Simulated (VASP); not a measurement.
# CuTe (P-6m2) in VASP: single point with PBE

Aim: the single point of CuTe with PBE.

All numbers are computed with VASP 6.6.1; they aren't measurements. Logs are shortened: lines on timing, memory, paths and dates and some standing lists are left out, and cuts for length are marked.

## (1) The cell of the first run

It takes space group P-6m2 (No. 187, hexagonal). Conventional cell: a = 3.862 Å, b = 3.862 Å, c = 3.769 Å, α = 90.00°, β = 90.00°, γ = 120.00°. Cu (site symmetry -6m2) has 6 Te at 2.92 Å and 8 Cu at 3.77 to 3.86 Å within 3.9 Å. Te (site symmetry -6m2) has 6 Cu at 2.92 Å and 8 Te at 3.77 to 3.86 Å within 3.9 Å.

## (2) Single point, PBE

File INCAR:

```
  PREC = Accurate
  ENCUT = 600
  EDIFF = 1E-6
  ISMEAR = -1
  SIGMA = 0.05
  LREAL = F
  LASPH = T
  NELM = 120
  ALGO = Normal
  ISIF = 2
  LWAVE = F
  LCHARG = T
  GGA = PE
  LELF = T
  LVHAR = T
  NBANDS = 16
  GGA_COMPAT = F
```

File KPOINTS:

```
regular mesh
0
Gamma
  8 8 7
```

File POSCAR:

```
CuTe
1.0
    3.8616632900      0.0000000000      0.0000000000
   -1.9308316500      3.3442985100      0.0000000000
    0.0000000000      0.0000000000      3.7687920500
Cu Te
1 1
Direct
    0.0000000000      0.0000000000      0.0000000000
    0.6666666667      0.3333333333      0.5000000000
```

Potentials or basis: VASP PAW PBE potentials, release 64 (Cu, Te).

The run is started by

```sh
> cat potpaw_PBE.64/Cu/POTCAR potpaw_PBE.64/Te/POTCAR > POTCAR
> mpirun -np 1 vasp_std > vasp.out
```

OUTCAR:

```text
PREC = Accurate
   ENCUT = 600
   EDIFF = 1E-6
   ISMEAR = -1
   LREAL = F
   LASPH = T
   NELM = 120
   ISIF = 2
   GGA = PE

 ion  position               nearest neighbor table
   1  0.000  0.000  0.000-   2 2.92   2 2.92   2 2.92   2 2.92   2 2.92   2 2.92
   2  0.667  0.333  0.500-   1 2.92   1 2.92   1 2.92   1 2.92   1 2.92   1 2.92

  LATTYP: Found a hexagonal cell.
 ALAT       =     3.8616632900
 C/A-ratio  =     0.9759504563

  Lattice vectors:

 A1 = (   3.8616632900,   0.0000000000,   0.0000000000)
 A2 = (  -1.9308316500,   3.3442985100,   0.0000000000)
 A3 = (   0.0000000000,   0.0000000000,   3.7687920500)

Analysis of symmetry for initial positions (statically):
=====================================================================
 Subroutine PRICEL returns:
 Original cell was already a primitive cell.

 Routine SETGRP: Setting up the symmetry group for a
 hexagonal supercell.

 Subroutine GETGRP returns: Found 12 space group operations
 (whereof 12 operations were pure point group operations)
 out of a pool of 24 trial point group operations.

The static configuration has the point symmetry D_3h.

Analysis of symmetry for dynamics (positions and initial velocities):
=====================================================================
 Subroutine PRICEL returns:
 Original cell was already a primitive cell.

 Routine SETGRP: Setting up the symmetry group for a
 hexagonal supercell.

 Subroutine GETGRP returns: Found 12 space group operations
 (whereof 12 operations were pure point group operations)
 out of a pool of 24 trial point group operations.

The dynamic configuration has the point symmetry D_3h.

 Subroutine INISYM returns: Found 12 space group operations
 (whereof 12 operations are pure point group operations),
 and found     1 'primitive' translations

----------------------------------------------------------------------------------------

                                     Primitive cell

  volume of cell :      48.6723

  direct lattice vectors                    reciprocal lattice vectors
     3.861663290  0.000000000  0.000000000     0.258955772  0.149508185  0.000000000
    -1.930831650  3.344298510  0.000000000     0.000000000  0.299016370  0.000000000
     0.000000000  0.000000000  3.768792050     0.000000000  0.000000000  0.265337006

  length of vectors
     3.861663290  3.861663292  3.768792050     0.299016370  0.299016370  0.265337006

  position of ions in fractional coordinates (direct lattice)
     0.000000000  0.000000000  0.000000000
     0.666666667  0.333333333  0.500000000

  ion indices of the primitive-cell ions
   primitive index   ion index
                 1           1
                 2           2

----------------------------------------------------------------------------------------

 KPOINTS: regular mesh

Automatic generation of k-mesh.
 Grid dimensions read from file:
 generate k-points for:    8    8    7

 Generating k-lattice:

  Cartesian coordinates                     Fractional coordinates (reciprocal lattice)
     0.032369472  0.018688523  0.000000000     0.125000000  0.000000000  0.000000000
     0.000000000  0.037377046  0.000000000     0.000000000  0.125000000  0.000000000
     0.000000000  0.000000000  0.037905287     0.000000000  0.000000000  0.142857143

  Length of vectors
     0.037377046  0.037377046  0.037905287

  Shift w.r.t. Gamma in fractional coordinates (k-lattice)
     0.000000000  0.000000000  0.000000000

 Subroutine IBZKPT returns following result:
 ===========================================

 Found     40 irreducible k-points:

 Following reciprocal coordinates:
            Coordinates               Weight
  0.000000  0.000000  0.000000      1.000000
  0.125000  0.000000  0.000000      6.000000
  0.250000  0.000000  0.000000      6.000000
  0.375000 -0.000000  0.000000      6.000000
  0.500000  0.000000  0.000000      3.000000
  0.125000  0.125000  0.000000      6.000000
[... 16 lines left out ...]
  0.250000  0.000000  0.285714     12.000000
  0.375000 -0.000000  0.285714     12.000000
 [... further k-points ...]
   k-points           NKPTS =     40   k-points in BZ     NKDIM =     40   number of bands    NBANDS=     16
   number of dos      NEDOS =    301   number of ions     NIONS =      2
   total plane-waves  NPLWV =  30720
   dimension x,y,z NGX =    32 NGY =   32 NGZ =   30
   dimension x,y,z NGXF=    64 NGYF=   64 NGZF=   60
   ions per type =               1   1
   NGX,Y,Z   is equivalent  to a cutoff of  13.78, 13.78, 13.23 a.u.
   NGXF,Y,Z  is equivalent  to a cutoff of  27.55, 27.55, 26.47 a.u.
 SYSTEM =  unknown system
   PREC   = accura    normal or accurate (medium, high low for compatibility)
   ISTART =      0    job   : 0-new  1-cont  2-samecut
   ICHARG =      2    charge: 1-file 2-atom 10-const
   ISPIN  =      1    spin polarized calculation?
   LNONCOLLINEAR =      F non collinear calculations
   LSORBIT =      F    spin-orbit coupling
   LASPH  =      T    aspherical Exc in radial PAW
   ENCUT  =  600.0 eV  44.10 Ry    6.64 a.u.   7.71  7.71  7.53*2*pi/ulx,y,z
   NELM   =    120;   NELMIN=  2; NELMDL= -5     # of ELM steps
   EDIFF  = 0.1E-05   stopping-criterion for ELM
   LREAL  =      F    real-space projection
   EDIFFG = 0.1E-04   stopping-criterion for IOM
   NSW    =      0    number of steps for IOM
   IBRION =     -1    ionic relax: 0-MD 1-quasi-New 2-CG
   NFREE  =      0    steps in history (QN), initial steepest desc. (CG)
   ISIF   =      2    stress and relaxation
   ISYM   =      2    0-nonsym 1-usesym 2-fastsym
   POTIM  = 0.5000    time-step for ionic-motion
   TEBEG  =    0.0;   TEEND  =   0.0 temperature during run
   PSTRESS=    0.0 pullay stress
   NELECT =      17.0000    total number of electrons
   NUPDOWN=      -1.0000    fix difference up-down
   EMIN   =  10.00;   EMAX   =-10.00  energy-range for DOS
   EFERMI =   0.00;   METHOD = LEGACY
   ISMEAR =    -1;   SIGMA  =   0.05  broadening in eV -4-tet -1-fermi 0-gaus
   EFERMI_NEDOS =   21; number of points for ismear=-14 and -15
   IALGO  =     38    algorithm
   IMIX   =      4    mixing-type and parameters
     AMIX     =   0.40;   BMIX     =  1.00
     AMIX_MAG =   1.60;   BMIX_MAG =  1.00
  volume/ion in A,a.u.               =      24.34       164.23
  Fermi-wavevector in a.u.,A,eV,Ry     =   1.152915  2.178693 18.085039  1.329213
  Thomas-Fermi vector in A             =   2.289563
   LORBIT       =      0    0 simple, 1 ext, 2 COOP (PROOUT), +10 PAW based schemes
   GGA     = PE    functional components
   LHFCALC =     F    Hartree Fock is set to
   AEXX    =    0.0000 exact exchange contribution
   IVDW    =     0    specifies the selected vdW correction
   LEPSILON=     F    determine dielectric tensor
   LRPA    =     F    only Hartree local field effects (RPA)
 non-spin polarized calculation
  energy-cutoff  :      600.00
  volume of cell :       48.67
 maximum number of plane-waves:      1647
 NGX is ok and might be reduce to    32
   NGX = 15   NGY = 15   NGZ = 15

 number of electron      17.0000005 magnetization

 Free energy of the ion-electron system (eV)
  ---------------------------------------------------
  ext. energy  EPLUGINS =         0.00000000
  ---------------------------------------------------
  free energy    TOTEN  =        -6.30262901 eV

  energy without entropy =       -6.29109174  energy(sigma->0) =       -6.29686037

 E-fermi :   5.6221     XC(G=0):  -9.8922

 val. band max:        5.5995517470   @ k =   0.3750   0.1250   0.4286
 cond. band min:       5.7604993798   @ k =   0.3750   0.2500   0.4286
 fundamental gap:      0.1609476328
 Fermi energy:         5.6221265136

 k-point     1 :       0.0000    0.0000    0.0000
  band No.  band energies     occupation
      1      -6.6587      2.00000
      2       3.0081      2.00000
      3       3.0081      2.00000
      4       3.0361      2.00000
      5       3.3808      2.00000
      6       3.3808      2.00000
[... 8 lines left out ...]
     15      17.0663      0.00000
     16      19.2073      0.00000

 k-point     2 :       0.1250    0.0000    0.0000
  band No.  band energies     occupation
      1      -6.5162      2.00000
      2       2.7770      2.00000
      3       3.0454      2.00000
      4       3.0898      2.00000
      5       3.2427      2.00000
      6       3.3763      2.00000
[... 8 lines left out ...]
     15      15.9992      0.00000
     16      18.3147      0.00000

 k-point     3 :       0.2500    0.0000    0.0000
  band No.  band energies     occupation
      1      -6.1263      2.00000
      2       1.8878      2.00000
      3       3.0373      2.00000
      4       3.1418      2.00000
      5       3.1531      2.00000
      6       3.3655      2.00000
[... 8 lines left out ...]
     15      16.3277      0.00000
     16      18.1129      0.00000

 k-point     4 :       0.3750   -0.0000    0.0000
  band No.  band energies     occupation
      1      -5.6400      2.00000
      2       0.6868      2.00000
      3       2.9049      2.00000
      4       3.1425      2.00000
      5       3.3096      2.00000
      6       3.3548      2.00000
[... 8 lines left out ...]
     15      17.3594      0.00000
     16      18.1614      0.00000

 k-point     5 :       0.5000    0.0000    0.0000
  band No.  band energies     occupation
      1      -5.3923      2.00000
      2       0.1513      2.00000
      3       2.8614      2.00000
      4       3.1254      2.00000
      5       3.3503      2.00000
      6       3.4094      2.00000
[... 8 lines left out ...]
     15      17.9666      0.00000
     16      18.0470      0.00000

 k-point     6 :       0.1250    0.1250    0.0000
  band No.  band energies     occupation
      1      -6.2489      2.00000
      2       2.2548      2.00000
      3       3.0799      2.00000
      4       3.0902      2.00000
      5       3.1463      2.00000
      6       3.3647      2.00000
[... 8 lines left out ...]
     15      16.8864      0.00000
     16      17.8220      0.00000

 k-point     7 :       0.2500    0.1250    0.0000
  band No.  band energies     occupation
      1      -5.8004      2.00000
      2       1.2366      2.00000
      3       2.9499      2.00000
      4       3.0388      2.00000
      5       3.2536      2.00000
      6       3.3453      2.00000
[... 8 lines left out ...]
     15      16.3209      0.00000
     16      16.8709      0.00000

 k-point     8 :       0.3750    0.1250    0.0000
  band No.  band energies     occupation
      1      -5.4048      2.00000
      2       0.3966      2.00000
      3       2.8779      2.00000
      4       2.9292      2.00000
      5       3.3309      2.00000
      6       3.3826      2.00000
[... 8 lines left out ...]
     15      16.3347      0.00000
     16      16.9060      0.00000

 k-point     9 :       0.2500    0.2500    0.0000
  band No.  band energies     occupation
      1      -5.4170      2.00000
      2       0.7422      2.00000
      3       2.4778      2.00000
      4       2.8960      2.00000
      5       3.3100      2.00000
      6       3.3638      2.00000
[... 8 lines left out ...]
     15      15.3950      0.00000
     16      15.6245      0.00000
[... 172 lines left out ...]
 k-point    19 :       0.2500    0.2500    0.1429
  band No.  band energies     occupation
      1      -5.3002      2.00000
      2       0.9160      2.00000
      3       2.3886      2.00000
      4       2.7622      2.00000
      5       3.2998      2.00000
      6       3.4770      2.00000
[... 8 lines left out ...]
     15      16.1704      0.00000
     16      18.1340      0.00000

 k-point    20 :       0.3750    0.2500    0.1429
  band No.  band energies     occupation
      1      -5.1230      2.00000
      2       0.7519      2.00000
      3       2.0693      2.00000
      4       2.7250      2.00000
      5       3.3196      2.00000
      6       3.5377      2.00000
[... 8 lines left out ...]
     15      16.5856      0.00000
     16      17.0118      0.00000

 k-point    21 :       0.0000    0.0000    0.2857
  band No.  band energies     occupation
      1      -6.1456      2.00000
      2       0.9490      2.00000
      3       3.0817      2.00000
      4       3.0817      2.00000
      5       3.3013      2.00000
      6       3.3013      2.00000
[... 8 lines left out ...]
     15      15.5462      0.00000
     16      15.5462      0.00000

 k-point    22 :       0.1250    0.0000    0.2857
  band No.  band energies     occupation
      1      -6.0121      2.00000
      2       1.0897      2.00000
      3       2.9471      2.00000
      4       3.0557      2.00000
      5       3.2775      2.00000
      6       3.3210      2.00000
[... 8 lines left out ...]
     15      15.3320      0.00000
     16      16.2676      0.00000

 k-point    23 :       0.2500    0.0000    0.2857
  band No.  band energies     occupation
      1      -5.6501      2.00000
      2       1.4255      2.00000
      3       2.4059      2.00000
      4       2.9743      2.00000
      5       3.2616      2.00000
      6       3.3892      2.00000
[... 8 lines left out ...]
     15      16.0145      0.00000
     16      16.0334      0.00000

 k-point    24 :       0.3750   -0.0000    0.2857
  band No.  band energies     occupation
      1      -5.2067      2.00000
      2       1.2085      2.00000
      3       2.0641      2.00000
      4       2.8796      2.00000
      5       3.3141      2.00000
      6       3.4758      2.00000
[... 8 lines left out ...]
     15      17.2177      0.00000
     16      17.9294      0.00000

 [... further k-points ...]

------------------------ aborting loop because EDIFF is reached ----------------------------------------

  FORCE on cell =-STRESS in cart. coord.  units (eV):
  Direction    XX          YY          ZZ          XY          YZ          ZX
  --------------------------------------------------------------------------------------
  -------------------------------------------------------------------------------------
  Total       -1.4136490     -1.4136490     -2.3626567      0.0000000      0.0000000      0.0000000
  in kB      -46.5340180    -46.5340180    -77.7731336      0.0000001      0.0000000      0.0000000
  external PRESSURE =     -56.9470565 kB  Pullay stress =       0.0000000 kB

 VOLUME and BASIS-vectors are now :
 -----------------------------------------------------------------------------
  energy-cutoff  :      600.00
  volume of cell :       48.67
      direct lattice vectors                 reciprocal lattice vectors
     3.861663290  0.000000000  0.000000000     0.258955772  0.149508185  0.000000000
    -1.930831650  3.344298510  0.000000000     0.000000000  0.299016370  0.000000000
     0.000000000  0.000000000  3.768792050     0.000000000  0.000000000  0.265337006

 POSITION                                       TOTAL-FORCE (eV/Angst)
 -----------------------------------------------------------------------------------
      0.00000      0.00000      0.00000        -0.000000      0.000000      0.000000
      1.93083      1.11477      1.88440         0.000000     -0.000000      0.000000
 -----------------------------------------------------------------------------------
    total drift:                               -0.000000      0.000000      0.000000

  FREE ENERGIE OF THE ION-ELECTRON SYSTEM (eV)
  ---------------------------------------------------
  free  energy   TOTEN  =        -6.3026290139 eV

  energy  without entropy=       -6.2910917354  energy(sigma->0) =       -6.29686037
```

It took 39 s on 1 thread of Intel Xeon 8481C, shared host; peak memory 0.2 GiB.

What came out:

- Free energy: -6.3026 eV
- Pressure: -5.7 GPa
- Band gap on the k mesh: zero (an odd number of electrons rules out a gap without spin polarisation)

Levels at points of the mesh, in eV from the Fermi level:
| k point | band 6 | band 7 | band 8 | band 9 | band 10 | band 11 |
| --- | --- | --- | --- | --- | --- | --- |
| (0.00, 0.00, 0.00) | -2.24 | -1.10 | 0.58 | 0.58 | 1.21 | 5.63 |
| (0.50, 0.00, 0.00) | -2.21 | -1.99 | -1.24 | 0.92 | 2.54 | 5.59 |

Caveat: the cell stands under tension; spin-orbit coupling is left out, which moves the levels of the heavy elements; an odd number of electrons without spin polarisation forces a metal; a magnetic or distorted state may lie lower.

The gap in the log of VASP goes by the Fermi energy; the results here count the filled bands.